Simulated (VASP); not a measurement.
All values below come from PBE GGA, VASP's PBE PAW potentials (set 64) (plane waves; VASP 6.6.1).

VASP input:

**KPOINTS**
```
Automatic mesh
0
Gamma
11 11 11
0 0 0
```

### INCAR
```
! general
SYSTEM =TlBr
PREC   =Accurate
ENCUT  =500
LREAL  =.False.   ! projection in real space or not
LASPH  =.True.

! electronic loop
EDIFF  =1E-6   ! SCF stop (eV)
NELM   =100
ALGO   =Normal   ! blocked Davidson
LMAXMIX=4

! smearing
ISMEAR =1
SIGMA  =0.1   ! width (eV)

! functional
GGA    =PE

! ions
IBRION =2   ! conjugate gradients
NSW    =40
ISIF   =3   ! ions, shape and volume
EDIFFG =-0.02   ! ionic stop
PSTRESS=450   ! kbar

! output
LWAVE  =.False.
LCHARG =.False.
```

POSCAR:
```
TlBr
1
    3.4683505782     0.0000000000    -0.0000000000
   -0.0000000000     3.4683505782    -0.0000000000
    0.0000000000     0.0000000000     3.4683505782
Tl Br
1 1
Direct
  0.0000000000   0.0000000000   0.0000000000
  0.5000000000   0.5000000000   0.5000000000
```

POTCAR, in this order: Tl_d Br (PBE.64 set). Program: vasp_std.

Task: What will the output report for the number of irreducible k-points (NKPTS), largest plane-wave count, number of space-group operations, FFT grid (NGX, NGY, NGZ)?

Result: 
The number of irreducible k-points (NKPTS) is 56 and the largest plane-wave count is 1080. The number of space-group operations is 48 and the FFT grid (NGX, NGY, NGZ) comes out as 28 × 28 × 28.

The compound is TlBr in the CsCl type structure. This run relaxes it under an external pressure of 45 GPa. Symmetry was kept, so distortions that lower it aren't found.
